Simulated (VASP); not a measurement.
Consider the following.

```
CELL_PARAMETERS angstrom
      0.00000     3.32622     3.32622
      3.22644     0.00000     3.32622
      3.22644     3.32622     0.00000
ATOMIC_POSITIONS crystal
  Sn 0.00000 0.00000 0.00000
  Sn 0.25000 0.25000 0.25000
```

All values below come from PBE GGA, VASP's PBE PAW potentials (set 64) (plane waves; VASP). Numerical set-up: 480 eV cut-off, 10×10×10 Γ-centred mesh, first-order Methfessel-Paxton smearing of 0.10 eV, potentials Sn_d.

Unless said otherwise, spin-orbit coupling is left out, though it shifts the bands of the heavy elements here.

Q: What does the run give for the energy per atom (σ→0), pressure, band gap (on the k-mesh) with the smallest direct gap where there is one?

A: 
| Item | Result |
|---|---|
| band gap (on the k-mesh) | none (metal, semimetal or under 0.01 eV) |
| energy per atom (σ→0) | -3.839 eV/atom |
| pressure | 1.19 GPa |

The compound is Sn in the diamond structure, grey tin, stable below 13 °C. This cell was strained or had an atom moved on purpose.
